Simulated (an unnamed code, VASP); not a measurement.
# Cross-check of CuCl between VASP and the unnamed code

Aim: how closely do two programs agree when they are given the same cell, functional and k mesh? The cell is generated by rule, not measured, and may not be a known phase. The cell is taken from a series of runs on this material, whose earlier steps may have relaxed, scaled, displaced or heated it; both programs get it as it stands.

Calculated with the unnamed code; plane waves, with VASP 6.6.1 beside it; PBEsol.

The structure was built from a prototype and need not be the compound's stable phase.

## 1. The starting structure

It takes space group Pm-3m (No. 221, cubic). Conventional cell: a = 3.115 Å, b = 3.115 Å, c = 3.115 Å, α = 90.00°, β = 90.00°, γ = 90.00°. Cu has 8 Cl at 2.70 Å nearest. Cl has 8 Cu at 2.70 Å nearest. Farther neighbours and most contacts between anions are not listed.

As a file:

```cif
data_structure
_symmetry_space_group_name_H-M 'Pm-3m'
_symmetry_Int_Tables_number 221
_cell_length_a 3.1145
_cell_length_b 3.1145
_cell_length_c 3.1145
_cell_angle_alpha 90.000
_cell_angle_beta 90.000
_cell_angle_gamma 90.000
_cell_volume 30.21
loop_
_atom_site_label
_atom_site_type_symbol
_atom_site_symmetry_multiplicity
_atom_site_Wyckoff_symbol
_atom_site_fract_x
_atom_site_fract_y
_atom_site_fract_z
_atom_site_occupancy
Cu1 Cu 1 a 0.00000 0.00000 0.00000 1
Cl1 Cl 1 b 0.50000 0.50000 0.50000 1
```

## 2. VASP: zone-centre phonons, PBEsol

Second derivatives magnify differences that forces hide, and they need a tight electronic threshold.

Lines of VASP's logs that name or quote its potential files are left out.

INCAR reads:

```
SYSTEM = CuCl
PREC = Accurate
ENCUT = 600
EDIFF = 1E-08
NELM = 120
ISMEAR = 1
SIGMA = 0.2
LREAL = .FALSE.
ALGO = Normal
GGA = PS
NBANDS = 15
LASPH = .TRUE.
LORBIT = 11
LWAVE = .FALSE.
LCHARG = .FALSE.
ISIF = 2
IBRION = 8
GGA_COMPAT = .FALSE.
KPAR = 2
```

POSCAR reads:

```
CuCl
1.0
    3.1145249503      0.0000000000      0.0000000000
    0.0000000000      3.1145249503      0.0000000000
    0.0000000000      0.0000000000      3.1145249503
Cu Cl
1 1
Direct
    0.0000000000      0.0000000000      0.0000000000
    0.5000000000      0.5000000000      0.5000000000
```

KPOINTS reads:

```
Automatic mesh
0
Gamma
16 16 16
0 0 0
```

PAW data sets: Cu and Cl (PBE family, release 64).

Run with:

```console
> mpirun -np 2 vasp_std
```

Numbers of over 12 decimals in the logs are rounded to 6 here.

Log:

```text
[banner, memory and clock lines left out]
running    2 mpi-ranks, on    1 nodes
 distrk:  each k-point on    1 cores,    2 groups
 distr:  one band on    1 cores,    1 groups

 POSCAR found type information on POSCAR CuCl
 POSCAR found :  2 types and       2 ions
|                                                                             |
|               ----> ADVICE to this user running VASP <----                  |
|                                                                             |
|     You enforced a specific xc type in the INCAR file but a different       |
|     [... a line on the potential file left out ...]
|     I HOPE YOU KNOW WHAT YOU ARE DOING!                                     |
|                                                                             |

 LDA part: xc-table for (Slater+PW92), standard interpolation
 POSCAR, INCAR and KPOINTS ok, starting setup
 FFT: planning ... GRIDC
 FFT: planning ... GRID_SOFT
 FFT: planning ... GRID
 WAVECAR not read
 entering main loop
       N       E                     dE             d eps       ncg     rms          rms(c)
DAV:   1     0.115769522020E+03    0.11577E+03   -0.95933E+03  5115   0.181E+03
DAV:   2     0.258075120752E+01   -0.11319E+03   -0.10389E+03  5461   0.300E+02
DAV:   3    -0.643409388121E+01   -0.90148E+01   -0.87866E+01  6307   0.858E+01
DAV:   4    -0.663223415040E+01   -0.19814E+00   -0.19793E+00  5797   0.119E+01
DAV:   5    -0.663837706866E+01   -0.61429E-02   -0.61419E-02  7194   0.230E+00    0.107E+01
DAV:   6    -0.647101593546E+01    0.16736E+00   -0.33551E+00  6126   0.506E+01    0.527E+00
DAV:   7    -0.623732110847E+01    0.23369E+00   -0.11420E+00  5811   0.346E+01    0.275E+00
DAV:   8    -0.623363423366E+01    0.36869E-02   -0.31433E-02  6658   0.174E+00    0.120E+00
DAV:   9    -0.623164183973E+01    0.19924E-02   -0.53603E-03  7140   0.235E+00    0.675E-02
DAV:  10    -0.623158958251E+01    0.52257E-04   -0.75447E-04  7485   0.353E-01    0.342E-02
DAV:  11    -0.623160180015E+01   -0.12218E-04   -0.72740E-05  7848   0.196E-01    0.318E-02
DAV:  12    -0.623159686964E+01    0.49305E-05   -0.99032E-06  7895   0.846E-02    0.134E-02
DAV:  13    -0.623159636711E+01    0.50252E-06   -0.26425E-06  6810   0.394E-02    0.300E-03
DAV:  14    -0.623159637977E+01   -0.12658E-07   -0.21071E-07  7676   0.476E-03    0.618E-04
DAV:  15    -0.623159639347E+01   -0.13699E-07   -0.61853E-09  3499   0.678E-04    0.238E-04
DAV:  16    -0.623159638727E+01    0.62018E-08   -0.68400E-10  3098   0.431E-04
   1 F= -.62315964E+01 E0= -.62343254E+01  d E =0.818693E-02
 Linear response reoptimize wavefunctions to high precision
DAV:   1    -0.623159638521E+01    0.20586E-08   -0.17247E-10  3224   0.323E-04
DAV:   2    -0.623159638519E+01    0.16371E-10   -0.70898E-11  2888   0.873E-05
 Linear response DOF=           2
 Linear response progress:
  Degree of freedom:   1/  2
       N       E                     dE             d eps       ncg     rms          rms(c)
RMM:   1    -0.245144666364E+00   -0.24514E+00   -0.11802E-01 16148   0.491E+00
RMM:   2    -0.245149875990E+00   -0.52096E-05   -0.73101E-03 17594   0.101E+00    0.708E-02
RMM:   3    -0.245190586512E+00   -0.40711E-04   -0.89496E-04 19707   0.236E-01    0.368E-02
RMM:   4    -0.245077707829E+00    0.11288E-03   -0.35651E-05 20372   0.479E-02    0.101E-02
RMM:   5    -0.245042248347E+00    0.35459E-04   -0.22809E-06 20754   0.135E-02    0.924E-04
RMM:   6    -0.245042858694E+00   -0.61035E-06   -0.17394E-07 20537   0.348E-03    0.504E-04
RMM:   7    -0.245042233894E+00    0.62480E-06   -0.22753E-08 19435   0.159E-03    0.217E-04
RMM:   8    -0.245041424194E+00    0.80970E-06   -0.80926E-09 20182   0.769E-04    0.103E-04
RMM:   9    -0.245040265161E+00    0.11590E-05   -0.29539E-09 21327   0.286E-04    0.187E-05
RMM:  10    -0.245040116623E+00    0.14854E-06   -0.26980E-09 20919   0.112E-04    0.637E-06
RMM:  11    -0.245040012786E+00    0.10384E-06   -0.26770E-09 21420   0.614E-05    0.119E-06
RMM:  12    -0.245040015317E+00   -0.25307E-08   -0.26699E-09 21112   0.427E-05    0.651E-07
 first order change of Fermi-energy   0.22010E-02
 force on displaced ion       1 direction 1 :   0.568  -0.000   0.000
 Linear response progress:
  Degree of freedom:   2/  2
       N       E                     dE             d eps       ncg     rms          rms(c)
RMM:   1    -0.184419923138E+00   -0.18442E+00    0.28328E-02 29833   0.266E+00
RMM:   2    -0.181890084550E+00    0.25298E-02   -0.24815E-03 18554   0.773E-01    0.898E-02
RMM:   3    -0.182353996210E+00   -0.46391E-03   -0.12956E-03 20832   0.256E-01    0.352E-02
RMM:   4    -0.182697326746E+00   -0.34333E-03   -0.76554E-05 20369   0.719E-02    0.770E-03
RMM:   5    -0.182755314250E+00   -0.57988E-04   -0.52115E-06 21437   0.188E-02    0.391E-03
RMM:   6    -0.182730346939E+00    0.24967E-04   -0.88298E-07 20942   0.693E-03    0.969E-04
RMM:   7    -0.182738861920E+00   -0.85150E-05   -0.50583E-08 19238   0.243E-03    0.644E-04
RMM:   8    -0.182743825889E+00   -0.49640E-05   -0.26105E-08 19835   0.106E-03    0.334E-04
RMM:   9    -0.182744117799E+00   -0.29191E-06   -0.59339E-09 21437   0.414E-04    0.508E-05
RMM:  10    -0.182743578735E+00    0.53906E-06   -0.25225E-09 21748   0.139E-04    0.176E-05
RMM:  11    -0.182743426385E+00    0.15235E-06   -0.23692E-09 22354   0.657E-05    0.603E-06
RMM:  12    -0.182743497219E+00   -0.70834E-07   -0.27686E-09 21850   0.449E-05    0.797E-07
RMM:  13    -0.182743492933E+00    0.42855E-08   -0.27025E-09 21414   0.376E-05    0.750E-07
 first order change of Fermi-energy  -0.77013E-03
 force on displaced ion       2 direction 1 :   0.538   0.000   0.000
 Linear response finished
```

Parts of OUTCAR (step 2):

```text
ion  position               nearest neighbor table
   1  0.000  0.000  0.000-   2 2.70   2 2.70   2 2.70   2 2.70   2 2.70   2 2.70   2 2.70   2 2.70

  LATTYP: Found a simple cubic cell.
 ALAT       =     3.1145249503

 Subroutine GETGRP returns: Found 48 space group operations
 (whereof 48 operations were pure point group operations)

The static configuration has the point symmetry O_h .

 Found    165 irreducible k-points:

   k-points           NKPTS =    165   k-points in BZ     NKDIM =    165   number of bands    NBANDS=     15

   dimension x,y,z NGX =    28 NGY =   28 NGZ =   28
   dimension x,y,z NGXF=    56 NGYF=   56 NGZF=   56

   ENCUT  =  600.0 eV  44.10 Ry    6.64 a.u.   6.22  6.22  6.22*2*pi/ulx,y,z

   NELECT =      18.0000    total number of electrons

 k-points in reciprocal lattice and weights: Automatic mesh
   0.00000000  0.00000000  0.00000000       0.000
   0.06250000  0.00000000  0.00000000       0.001
   0.12500000  0.00000000  0.00000000       0.001
   0.18750000  0.00000000  0.00000000       0.001
   0.25000000  0.00000000  0.00000000       0.001
   0.31250000  0.00000000  0.00000000       0.001
   0.37500000  0.00000000  0.00000000       0.001
   0.43750000  0.00000000  0.00000000       0.001
   0.50000000  0.00000000  0.00000000       0.001
[...]
0.50000000  0.50000000  0.43750000       0.001
   0.50000000  0.50000000  0.50000000       0.000

 average (electrostatic) potential at core
       1 -63.5267       2 -90.1331

  Total        0.0297882      0.0297882      0.0297882      0.0000000      0.0000000      0.0000000
  in kB        1.5797160      1.5797160      1.5797160      0.0000000      0.0000000      0.0000000
  external PRESSURE =       1.5797160 kB  Pullay stress =       0.0000000 kB

  energy-cutoff  :      600.00
  volume of cell :       30.21
      direct lattice vectors                 reciprocal lattice vectors
     3.114524950  0.000000000  0.000000000     0.321076253  0.000000000  0.000000000
     0.000000000  3.114524950  0.000000000     0.000000000  0.321076253  0.000000000
     0.000000000  0.000000000  3.114524950     0.000000000  0.000000000  0.321076253

 POSITION                                       TOTAL-FORCE (eV/Angst)
 -----------------------------------------------------------------------------------
      0.00000      0.00000      0.00000         0.000000      0.000000      0.000000
      1.55726      1.55726      1.55726         0.000000      0.000000      0.000000
 -----------------------------------------------------------------------------------
    total drift:                               -0.000000      0.000000      0.000000

 Eigenvectors and eigenvalues of the dynamical matrix
 ----------------------------------------------------

   1 f  =    0.031812 THz     0.199883 2PiTHz    1.061147 cm-1     0.131565 meV
             X         Y         Z           dx          dy          dz
      0.000000  0.000000  0.000000     0.039303   -0.287770   -0.738186
      1.557262  1.557262  1.557262     0.030167   -0.220877   -0.566594

   2 f  =    0.031812 THz     0.199883 2PiTHz    1.061147 cm-1     0.131565 meV
             X         Y         Z           dx          dy          dz
      0.000000  0.000000  0.000000     0.655676    0.426718   -0.131439
      1.557262  1.557262  1.557262     0.503263    0.327526   -0.100886

   3 f  =    0.031812 THz     0.199883 2PiTHz    1.061147 cm-1     0.131565 meV
             X         Y         Z           dx          dy          dz
      0.000000  0.000000  0.000000     0.444769   -0.603635    0.258998
      1.557262  1.557262  1.557262     0.341382   -0.463319    0.198794

   4 f/i=    2.427974 THz    15.255408 2PiTHz   80.988481 cm-1    10.041287 meV
             X         Y         Z           dx          dy          dz
      0.000000  0.000000  0.000000     0.000000   -0.608872   -0.000000
      1.557262  1.557262  1.557262     0.000000    0.793268   -0.000000

   5 f/i=    2.427974 THz    15.255408 2PiTHz   80.988481 cm-1    10.041287 meV
             X         Y         Z           dx          dy          dz
      0.000000  0.000000  0.000000    -0.608872   -0.000000   -0.000000
      1.557262  1.557262  1.557262     0.793268   -0.000000   -0.000000

   6 f/i=    2.427974 THz    15.255408 2PiTHz   80.988481 cm-1    10.041287 meV
             X         Y         Z           dx          dy          dz
      0.000000  0.000000  0.000000    -0.000000    0.000000   -0.608872
      1.557262  1.557262  1.557262    -0.000000    0.000000    0.793268

 ELASTIC MODULI CONTR FROM IONIC RELAXATION (kBar)
 Direction    XX          YY          ZZ          XY          YZ          ZX
 --------------------------------------------------------------------------------
 XX           0.0000      0.0000      0.0000      0.0000      0.0000      0.0000
 YY           0.0000      0.0000      0.0000      0.0000      0.0000      0.0000
 ZZ           0.0000      0.0000      0.0000      0.0000      0.0000      0.0000
 XY           0.0000      0.0000      0.0000      0.0000      0.0000      0.0000
 YZ           0.0000      0.0000      0.0000      0.0000      0.0000      0.0000
 ZX           0.0000      0.0000      0.0000      0.0000      0.0000      0.0000
 --------------------------------------------------------------------------------
```

This run has no spin polarisation, so a moment on Cu, if there is one, isn't seen. Oxides and halides of Cu are often magnetic insulators, and a metal at this level, without U or exact exchange, may be an artefact.

(Part 1 of 2 ends here.)

[Lines on the potential files, build, host, timing and source positions are cut from VASP's logs without a mark.]

[Logs are printed without paths, hosts, clocks, repeated set-up lines and the standing remarks that a program may print on its own settings, such as how far it seeks lower states.]

[Hosts, paths, dates, database ids (printed as entryN), source tags and the programs' standing remarks are cut or masked in the printed files.]

[VASP runs that did not converge can be left out without a line of their own.]
